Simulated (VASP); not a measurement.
# YSeF (R3m) in VASP: notebook

YSeF is run at these levels: PBE+D3(BJ); tasks: relaxation of cell and atoms, single point.

Program: VASP 6.6.1. These are calculated values, not measurements. Logs are shortened: lines on timing, memory, paths and dates and some standing lists are left out, and cuts for length are marked.

## 1. The cell of the first run

Symmetry: R3m, No. 160, trigonal system. The conventional cell has a = 3.997 Å, b = 3.997 Å, c = 13.513 Å, α = 90.00°, β = 90.00°, γ = 120.00°. Within 3.1 Å of Y (site symmetry 3m) lie 3 F at 2.37 Å and 4 Se at 2.83 to 2.86 Å. Within 3.7 Å of Se (site symmetry 3m) lie 4 Y at 2.83 to 2.86 Å and 6 F at 3.16 to 3.29 Å. Within 3.3 Å of F (site symmetry 3m) lie 3 Y at 2.37 Å and 6 Se at 3.16 to 3.29 Å.

## 2. Relaxation of cell and atoms, PBE+D3(BJ)

File INCAR:

```
ALGO = Normal
EDIFF = 1E-7
EDIFFG = -0.01
ENCUT = 600
GGA = PE
GGA_COMPAT = False
IBRION = 2
ISIF = 3
ISMEAR = 0
IVDW = 12
LASPH = True
LCHARG = False
LREAL = False
LWAVE = False
NELM = 120
NELMIN = 4
NSW = 100
PREC = Accurate
SIGMA = 0.02
```

File KPOINTS:

```
k-points
0
Gamma
  6 6 6
```

File POSCAR:

```
YSeF
1.0
    1.9984124706      1.1537839779      4.5042552684
   -1.9984124706      1.1537839779      4.5042552684
    0.0000000000     -2.3075679557      4.5042552684
Y Se F
1 1 1
Direct
    0.7085784002      0.7085784002      0.7085784002
    0.4968395306      0.4968395306      0.4968395306
    0.0035744192      0.0035744192      0.0035744192
```

Potentials or basis: VASP PAW PBE potentials, release 64 (Y_sv, Se, F).

Run with:

```
> cat potpaw_PBE.64/Y_sv/POTCAR potpaw_PBE.64/Se/POTCAR potpaw_PBE.64/F/POTCAR > POTCAR
> mpirun -np 1 vasp_std > vasp.out
```

OUTCAR:

```text
EDIFF = 1E-7
   EDIFFG = -0.01
   ENCUT = 600
   GGA = PE
   IBRION = 2
   ISIF = 3
   ISMEAR = 0
   IVDW = 12
   LASPH = True
   LREAL = False
   NELM = 120
   NELMIN = 4
   NSW = 100
   PREC = Accurate
 IVDW          = 12

 ion  position               nearest neighbor table
   1  0.709  0.709  0.709-   3 2.37   3 2.37   3 2.37   2 2.83   2 2.83   2 2.83   2 2.86
   2  0.497  0.497  0.497-   1 2.83   1 2.83   1 2.83   1 2.86
   3  0.004  0.004  0.004-   1 2.37   1 2.37   1 2.37

  LATTYP: Found a trigonal (rhomboedric) cell.
 ALAT       =     5.0609470846
 COS(alpha) =     0.6881565224

  Lattice vectors:

 A1 = (   1.9984124706,   1.1537839779,   4.5042552684)
 A2 = (  -1.9984124706,   1.1537839779,   4.5042552684)
 A3 = (   0.0000000000,  -2.3075679557,   4.5042552684)

Analysis of symmetry for initial positions (statically):
=====================================================================
 Subroutine PRICEL returns:
 Original cell was already a primitive cell.

 Routine SETGRP: Setting up the symmetry group for a
 trigonal (rhombohedral) supercell.

 Subroutine GETGRP returns: Found  6 space group operations
 (whereof  6 operations were pure point group operations)
 out of a pool of 12 trial point group operations.

The static configuration has the point symmetry C_3v.

Analysis of symmetry for dynamics (positions and initial velocities):
=====================================================================
 Subroutine PRICEL returns:
 Original cell was already a primitive cell.

 Routine SETGRP: Setting up the symmetry group for a
 trigonal (rhombohedral) supercell.

 Subroutine GETGRP returns: Found  6 space group operations
 (whereof  6 operations were pure point group operations)
 out of a pool of 12 trial point group operations.

The dynamic configuration has the point symmetry C_3v.

 Subroutine INISYM returns: Found  6 space group operations
 (whereof  6 operations are pure point group operations),
 and found     1 'primitive' translations

----------------------------------------------------------------------------------------

                                     Primitive cell

  volume of cell :      62.3137

  direct lattice vectors                    reciprocal lattice vectors
     1.998412471  1.153783978  4.504255268     0.250198599  0.144452228  0.074004095
    -1.998412471  1.153783978  4.504255268    -0.250198599  0.144452228  0.074004095
     0.000000000 -2.307567956  4.504255268     0.000000000 -0.288904457  0.074004095

  length of vectors
     5.060947085  5.060947085  5.060947085     0.298232110  0.298232110  0.298232110

  position of ions in fractional coordinates (direct lattice)
     0.708578400  0.708578400  0.708578400
     0.496839531  0.496839531  0.496839531
     0.003574419  0.003574419  0.003574419

  ion indices of the primitive-cell ions
   primitive index   ion index
                 1           1
                 2           2
                 3           3

----------------------------------------------------------------------------------------

 KPOINTS: k-points

Automatic generation of k-mesh.
 Grid dimensions read from file:
 generate k-points for:    6    6    6

 Generating k-lattice:

  Cartesian coordinates                     Fractional coordinates (reciprocal lattice)
     0.041699766  0.024075371  0.012334016     0.166666667  0.000000000  0.000000000
    -0.041699766  0.024075371  0.012334016     0.000000000  0.166666667  0.000000000
     0.000000000 -0.048150743  0.012334016    -0.000000000 -0.000000000  0.166666667

  Length of vectors
     0.049705352  0.049705352  0.049705352

  Shift w.r.t. Gamma in fractional coordinates (k-lattice)
     0.000000000  0.000000000  0.000000000

 Subroutine IBZKPT returns following result:
 ===========================================

 Found     32 irreducible k-points:

 Following reciprocal coordinates:
            Coordinates               Weight
  0.000000  0.000000  0.000000      1.000000
  0.166667  0.000000  0.000000      6.000000
  0.333333 -0.000000  0.000000      6.000000
  0.500000  0.000000  0.000000      3.000000
  0.166667  0.166667  0.000000      6.000000
  0.333333  0.166667  0.000000     12.000000
[... 16 lines left out ...]
  0.500000  0.500000  0.166667      6.000000
 -0.333333  0.500000  0.166667     12.000000
 [... further k-points ...]
   k-points           NKPTS =     32   k-points in BZ     NKDIM =     32   number of bands    NBANDS=     16
   number of dos      NEDOS =    301   number of ions     NIONS =      3
   total plane-waves  NPLWV =  64000
   dimension x,y,z NGX =    40 NGY =   40 NGZ =   40
   dimension x,y,z NGXF=    80 NGYF=   80 NGZF=   80
   ions per type =               1   1   1
   NGX,Y,Z   is equivalent  to a cutoff of  13.14, 13.14, 13.14 a.u.
   NGXF,Y,Z  is equivalent  to a cutoff of  26.28, 26.28, 26.28 a.u.
 SYSTEM =  unknown system
   PREC   = accura    normal or accurate (medium, high low for compatibility)
   ISTART =      0    job   : 0-new  1-cont  2-samecut
   ICHARG =      2    charge: 1-file 2-atom 10-const
   ISPIN  =      1    spin polarized calculation?
   LNONCOLLINEAR =      F non collinear calculations
   LSORBIT =      F    spin-orbit coupling
   LASPH  =      T    aspherical Exc in radial PAW
   ENCUT  =  600.0 eV  44.10 Ry    6.64 a.u.  10.11 10.11 10.11*2*pi/ulx,y,z
   NELM   =    120;   NELMIN=  4; NELMDL= -5     # of ELM steps
   EDIFF  = 0.1E-06   stopping-criterion for ELM
   LREAL  =      F    real-space projection
   EDIFFG = -.1E-01   stopping-criterion for IOM
   NSW    =    100    number of steps for IOM
   IBRION =      2    ionic relax: 0-MD 1-quasi-New 2-CG
   NFREE  =      1    steps in history (QN), initial steepest desc. (CG)
   ISIF   =      3    stress and relaxation
   ISYM   =      2    0-nonsym 1-usesym 2-fastsym
   POTIM  = 0.5000    time-step for ionic-motion
   TEBEG  =    0.0;   TEEND  =   0.0 temperature during run
   PSTRESS=    0.0 pullay stress
   NELECT =      24.0000    total number of electrons
   NUPDOWN=      -1.0000    fix difference up-down
   EMIN   =  10.00;   EMAX   =-10.00  energy-range for DOS
   EFERMI =   0.00;   METHOD = LEGACY
   ISMEAR =     0;   SIGMA  =   0.02  broadening in eV -4-tet -1-fermi 0-gaus
   EFERMI_NEDOS =   21; number of points for ismear=-14 and -15
   IALGO  =     38    algorithm
   IMIX   =      4    mixing-type and parameters
     AMIX     =   0.40;   BMIX     =  1.00
     AMIX_MAG =   1.60;   BMIX_MAG =  1.00
  volume/ion in A,a.u.               =      20.77       140.17
  Fermi-wavevector in a.u.,A,eV,Ry     =   1.191107  2.250865 19.303059  1.418735
  Thomas-Fermi vector in A             =   2.327176
   LORBIT       =      0    0 simple, 1 ext, 2 COOP (PROOUT), +10 PAW based schemes
   GGA     = PE    functional components
   LHFCALC =     F    Hartree Fock is set to
   AEXX    =    0.0000 exact exchange contribution
   IVDW    =    12    specifies the selected vdW correction
   LEPSILON=     F    determine dielectric tensor
   LRPA    =     F    only Hartree local field effects (RPA)
 conjugate gradient relaxation of ions
 non-spin polarized calculation
 Gauss-broadening in eV      SIGMA  =   0.02
  energy-cutoff  :      600.00
  volume of cell :       62.31
 maximum number of plane-waves:      2092
   NGX = 21   NGY = 21   NGZ = 21

--------------------------------------- Ionic step        1  -------------------------------------------

 number of electron      23.9999998 magnetization

 Free energy of the ion-electron system (eV)
  ---------------------------------------------------
  ext. energy  EPLUGINS =         0.00000000
  ---------------------------------------------------
  free energy    TOTEN  =       -20.07107824 eV

  energy without entropy =      -20.07107824  energy(sigma->0) =      -20.07107824

------------------------ aborting loop because EDIFF is reached ----------------------------------------

 Edisp (eV)   -0.77445

 E8    (eV) :    -0.3504

  FORCE on cell =-STRESS in cart. coord.  units (eV):
  Direction    XX          YY          ZZ          XY          YZ          ZX
  --------------------------------------------------------------------------------------
  -------------------------------------------------------------------------------------
  Total      -0.05876    -0.05876    -0.01303     0.00000    -0.00000     0.00000
  in kB      -1.51088    -1.51088    -0.33514     0.00000    -0.00000     0.00000
  external pressure =       -1.12 kB  Pullay stress =        0.00 kB

 VOLUME and BASIS-vectors are now :
 -----------------------------------------------------------------------------
  energy-cutoff  :      600.00
  volume of cell :       62.31
      direct lattice vectors                 reciprocal lattice vectors
     1.998412471  1.153783978  4.504255268     0.250198599  0.144452228  0.074004095
    -1.998412471  1.153783978  4.504255268    -0.250198599  0.144452228  0.074004095
     0.000000000 -2.307567956  4.504255268     0.000000000 -0.288904457  0.074004095
[... 165 lines left out ...]
 POSITION                                       TOTAL-FORCE (eV/Angst)
 -----------------------------------------------------------------------------------
      0.00000      0.00000      9.58698         0.000000     -0.000000     -0.004213
      0.00000      0.00000      6.71973         0.000000      0.000000      0.011190
      0.00000      0.00000      0.04477         0.000000     -0.000000     -0.006978
 -----------------------------------------------------------------------------------
    total drift:                               -0.000000     -0.000000     -0.000244

  FREE ENERGIE OF THE ION-ELECTRON SYSTEM (eV)
  ---------------------------------------------------
  free  energy   TOTEN  =       -20.8456716352 eV

  energy  without entropy=      -20.8456716352  energy(sigma->0) =      -20.84567164

--------------------------------------- Ionic step        6  -------------------------------------------

 number of electron      24.0000000 magnetization

 Free energy of the ion-electron system (eV)
  ---------------------------------------------------
  ext. energy  EPLUGINS =         0.00000000
  ---------------------------------------------------
  free energy    TOTEN  =       -20.07002442 eV

  energy without entropy =      -20.07002442  energy(sigma->0) =      -20.07002442

 E-fermi :   2.5679     XC(G=0):  -9.5069

 val. band max:        2.3546298682   @ k =   0.5000   0.5000   0.5000
 cond. band min:       5.1125364125   @ k =   0.5000   0.5000   0.0000
 fundamental gap:      2.7579065443
 Fermi energy:         2.5678706964

 k-point     1 :       0.0000    0.0000    0.0000
  band No.  band energies     occupation
      1     -39.7284      2.00000
      2     -21.2151      2.00000
      3     -19.6626      2.00000
      4     -19.6626      2.00000
      5     -19.5774      2.00000
      6      -9.1216      2.00000
[... 8 lines left out ...]
     15       6.1056      0.00000
     16       7.8021      0.00000
[... 419 lines left out ...]
 k-point    24 :      -0.3333    0.5000    0.1667
  band No.  band energies     occupation
      1     -39.7106      2.00000
      2     -21.7347      2.00000
      3     -19.7721      2.00000
      4     -19.6696      2.00000
      5     -19.0496      2.00000
      6      -8.5948      2.00000
[... 8 lines left out ...]
     15       7.0808      0.00000
     16       7.5286      0.00000

 [... further k-points ...]

------------------------ aborting loop because EDIFF is reached ----------------------------------------

 Edisp (eV)   -0.77566

 E8    (eV) :    -0.3510

  FORCE on cell =-STRESS in cart. coord.  units (eV):
  Direction    XX          YY          ZZ          XY          YZ          ZX
  --------------------------------------------------------------------------------------
  -------------------------------------------------------------------------------------
  Total      -0.00245    -0.00245    -0.00830     0.00000    -0.00000     0.00000
  in kB      -0.06302    -0.06302    -0.21366     0.00000    -0.00000     0.00000
  external pressure =       -0.11 kB  Pullay stress =        0.00 kB

 VOLUME and BASIS-vectors are now :
 -----------------------------------------------------------------------------
  energy-cutoff  :      600.00
  volume of cell :       62.22
      direct lattice vectors                 reciprocal lattice vectors
     1.996201381  1.152507405  4.507515927     0.250475731  0.144612231  0.073950561
    -1.996201381  1.152507405  4.507515927    -0.250475731  0.144612231  0.073950561
    -0.000000000 -2.305014809  4.507515927     0.000000000 -0.289224461  0.073950561

 POSITION                                       TOTAL-FORCE (eV/Angst)
 -----------------------------------------------------------------------------------
     -0.00000      0.00000      9.58533         0.000000     -0.000000     -0.000869
     -0.00000      0.00000      6.71930        -0.000000      0.000000      0.003211
     -0.00000      0.00000      0.04403         0.000000     -0.000000     -0.002342
 -----------------------------------------------------------------------------------
    total drift:                                0.000000     -0.000000     -0.000089

  FREE ENERGIE OF THE ION-ELECTRON SYSTEM (eV)
  ---------------------------------------------------
  free  energy   TOTEN  =       -20.8456825289 eV

  energy  without entropy=      -20.8456825289  energy(sigma->0) =      -20.84568253

 reached required accuracy - stopping structural energy minimisation
```

Run time: 3.5 min. Hardware: 1 thread of Intel Xeon (Emerald Rapids), shared host; peak memory 0.3 GiB.

What came out:

```yaml
Free_energy: -20.8457 eV
Relaxed_volume: 20.74 Å³/atom
Relaxed_cell: a = 5.063 Å, b = 5.063 Å, c = 5.063 Å, α = 46.44°, β = 46.44°, γ = 46.44°
Space_group_after_relaxing_to_0.1_Å: R3m (No. 160)
Energy_gained_by_relaxing: 0.1 meV/atom
Ionic_steps: 6
Pressure_after_relaxing: 0.0 GPa
Largest_force_after_relaxing: 0.003 eV/Å
Band_gap_on_the_k_mesh: 2.76 eV (least direct gap 2.79 eV)
Dispersion_energy_per_atom: -0.259 eV
```

Forces in eV/Å, atoms in the order of the input:
```
Y    0.000  0.000 -0.001
Se   0.000  0.000  0.003
F    0.000  0.000 -0.002
```

Step by step:
```csv
step,energy change (eV),largest force (eV/Å),pressure (GPa),volume (Å³)
1,0.0000,0.0300,-0.11,62.31
2,-0.0001,0.0211,0.07,62.18
3,-0.0001,0.0208,0.05,62.20
4,-0.0001,0.0146,0.02,62.21
5,-0.0001,0.0112,-0.01,62.23
6,-0.0002,0.0032,-0.01,62.22
```

Final structure:
```cif
data_structure
_symmetry_space_group_name_H-M 'P 1'
_symmetry_Int_Tables_number 1
_cell_length_a 5.0627
_cell_length_b 5.0627
_cell_length_c 5.0627
_cell_angle_alpha 46.444
_cell_angle_beta 46.444
_cell_angle_gamma 46.444
_cell_volume 62.22
loop_
_atom_site_label
_atom_site_type_symbol
_atom_site_fract_x
_atom_site_fract_y
_atom_site_fract_z
_atom_site_occupancy
Y1 Y 0.70884 0.70884 0.70884 1
Se1 Se 0.49690 0.49690 0.49690 1
F1 F 0.00326 0.00326 0.00326 1
```

A k mesh can miss the band edges.

## 3. Single point, PBE+D3(BJ)

File INCAR:

```
PREC     = Accurate       # precision mode
ENCUT    = 600            # plane-wave cutoff, eV
EDIFF    = 1E-6           # SCF threshold, eV
ISMEAR   = 0              # smearing method
SIGMA    = 0.02           # smearing width, eV
LREAL    = False          # projectors in reciprocal space
LASPH    = True           # aspherical terms in the spheres
NELM     = 120            # most SCF steps
ALGO     = Normal         # electronic algorithm
ISIF     = 2              # what is computed and relaxed
LWAVE    = False          # write WAVECAR
LCHARG   = False          # write CHGCAR
GGA      = PE             # functional
IVDW     = 12             # dispersion correction
NBANDS   = 19             # bands
GGA_COMPAT= False
```

File KPOINTS:

```
regular mesh
0
Gamma
  6 6 6
```

File POSCAR:

```
YSeF
1.0
    1.9969357564      1.1529313965      4.5084559582
   -1.9969357564      1.1529313965      4.5084559582
    0.0000000000     -2.3058627930      4.5084559582
Y Se F
1 1 1
Direct
    0.7088474183      0.7088474183      0.7088474183
    0.4968709024      0.4968709024      0.4968709024
    0.0032740294      0.0032740294      0.0032740294
```

Potentials or basis: VASP PAW PBE potentials, release 64 (Y_sv, Se, F).

Run with:

```
> cat potpaw_PBE.64/Y_sv/POTCAR potpaw_PBE.64/Se/POTCAR potpaw_PBE.64/F/POTCAR > POTCAR
> mpirun -np 1 vasp_std > vasp.out
```

Wall time 2.4 min (1 thread of Intel Xeon (Emerald Rapids), shared host); peak memory 0.3 GiB.

The run converged. Its results:

```yaml
Free_energy: -20.8456 eV
Pressure: -0.1 GPa
Band_gap_on_the_k_mesh: 2.76 eV (least direct gap 2.80 eV)
Dispersion_energy_per_atom: -0.258 eV
```

Forces on the atoms (eV/Å):
```
Y    0.000  0.000 -0.001
Se   0.000  0.000  0.003
F    0.000  0.000 -0.002
```

Levels at points of the mesh, in eV from the valence-band top:
```tsv
k point	band 8	band 9	band 10	band 11	band 12	band 13	band 14	band 15	band 16	band 17
(0.00, 0.00, 0.00)	-5.66	-5.08	-1.31	-0.14	-0.14	3.74	3.74	3.75	5.44	6.51
(0.50, 0.00, 0.00)	-5.22	-4.70	-2.27	-1.60	-0.97	2.93	4.78	4.85	5.66	6.75
(0.50, 0.50, 0.00)	-5.22	-4.97	-1.85	-1.32	-0.47	2.76	4.27	4.67	5.50	6.09
(0.50, 0.50, 0.50)	-5.62	-4.53	-2.51	0.00	0.00	2.80	3.63	3.63	5.88	5.88
```

A k mesh can miss the band edges.

## 4. Single point, PBE+D3(BJ)

File INCAR:

```
SYSTEM = YSeF
ALGO     = Normal         ! electronic algorithm
EDIFF    = 1E-6           ! SCF threshold, eV
ENCUT    = 600            ! plane-wave cutoff, eV
GGA      = PE             ! functional
GGA_COMPAT= .FALSE.      
ISIF     = 2              ! what is computed and relaxed
ISMEAR   = 0              ! smearing method
IVDW     = 12             ! dispersion correction
LASPH    = .TRUE.         ! aspherical terms in the spheres
LCHARG   = .FALSE.        ! write CHGCAR
LREAL    = .FALSE.        ! projectors in reciprocal space
LWAVE    = .FALSE.        ! write WAVECAR
NBANDS   = 33             ! bands
NELM     = 120            ! most SCF steps
PREC     = Accurate       ! precision mode
SIGMA    = 0.1            ! smearing width, eV
```

File KPOINTS:

```
k-points
0
G
  4 4 2
  0 0 0
```

File POSCAR:

```
YSeF
1.0
    3.9938715128      0.0000000000      0.0000000000
   -1.9969357564     -1.1529313965     -4.5084559582
    0.0000000000      6.9175883791      0.0000000000
Y Se F
2 2 2
Direct
    0.9367288726      0.8734577452      0.6455762909
    0.4367288726      0.8734577452      0.1455762909
    0.2546936464      0.5093872928      0.7515645488
    0.7546936464      0.5093872928      0.2515645488
    0.9950889560      0.9901779119      0.9983629853
    0.4950889560      0.9901779119      0.4983629853
```

Run with:

```
> cat potpaw_PBE.64/Y_sv/POTCAR potpaw_PBE.64/Se/POTCAR potpaw_PBE.64/F/POTCAR > POTCAR
> mpirun -np 1 vasp_std > vasp.out
```

Run time: 78 s. Hardware: 1 thread of Intel Xeon (Emerald Rapids), shared host; peak memory 0.31 GiB.

Results (log left out):

* Free energy: -41.6865 eV
* Pressure: -0.1 GPa
* Largest force: 0.006 eV/Å
* Band gap on the k mesh: 2.76 eV
* Dispersion energy per atom: -0.258 eV

Forces in eV/Å, atoms in the order of the input:
```
Y    0.000  0.004  0.004
Y    0.000  0.004  0.004
Se   0.000 -0.004 -0.002
Se   0.000 -0.004 -0.002
F    0.000  0.000 -0.003
F    0.000  0.000 -0.003
```

Stress tensor (GPa, compression positive):
```
 0.00  0.00  0.00
 0.00 -0.10 -0.01
 0.00 -0.01 -0.12
```

Levels at points of the mesh, in eV from the valence-band top:
| k point | band 22 | band 23 | band 24 | band 25 | band 26 | band 27 |
| --- | --- | --- | --- | --- | --- | --- |
| (0.00, 0.00, 0.00) | -0.97 | -0.14 | -0.14 | 2.93 | 3.74 | 3.74 |
| (0.50, 0.00, 0.00) | -1.40 | -0.96 | -0.96 | 2.89 | 2.89 | 4.37 |
| (0.00, 0.50, 0.00) | -0.47 | 0.00 | 0.00 | 2.76 | 2.80 | 3.63 |
| (0.00, 0.00, 0.50) | -1.06 | -0.62 | -0.62 | 3.27 | 3.27 | 4.34 |
| (0.50, 0.00, 0.50) | -1.32 | -0.97 | -0.47 | 2.76 | 2.93 | 4.27 |
| (0.00, 0.50, 0.50) | -1.06 | -0.27 | -0.27 | 3.00 | 3.00 | 3.95 |

Caveat: the k points lie up to 0.47 Å⁻¹ apart. A k mesh can miss the band edges.

[end of part 1 of 2]
